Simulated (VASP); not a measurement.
Consider the following.

```yaml
crystal:
  lattice:
    - [1.41227, 0.81537, 5.93939]
    - [-1.41227, 0.81537, 5.93939]
    - [0.00000, -1.63075, 5.93939]
  atoms:
    - { symbol: Co, position: [0.48441, 0.51712, 0.50237] }
    - { symbol: Pt, position: [0.01011, 0.00337, 0.99094] }
    - { symbol: O, position: [0.89199, 0.88793, 0.88281] }
    - { symbol: O, position: [0.11350, 0.09158, 0.12387] }
```

These are PBE GGA, VASP's PBE PAW potentials (set 64) (plane waves; VASP) values and carry that method's errors. Settings: 400 eV cut-off, 7×7×7 Γ-centred mesh, Gaussian smearing of 0.10 eV, potentials Co Pt O.

At this cut-off the stress carries a Pulay error, which pulls relaxed volumes low.

Problem. Give the force on each atom (eV/Å).

Solution. 
| atom | Fx | Fy | Fz |
|---|---|---|---|
| Co1 | 1.726 | -0.249 | -0.989 |
| Pt2 | 0.201 | -0.265 | -1.382 |
| O3 | -0.874 | -0.070 | 0.589 |
| O4 | -1.052 | 0.585 | 1.782 |

Problem. Give the stress tensor in GPa (positive for a compressed cell).

Solution. 
```
 2.21  -0.29   0.61
-0.29  -0.34  -2.16
 0.61  -2.16   8.89
```
The pressure is its mean diagonal, 3.58 GPa.

The structure comes from a computed database's CoPtO2 entry; how it stands against other phases isn't given here. The cell was not relaxed at this level, atoms are displaced from their ideal sites. The run is not spin-polarised, so no magnetic state was tried. The electron count is odd and the run is not spin-polarised, which forces a metal.
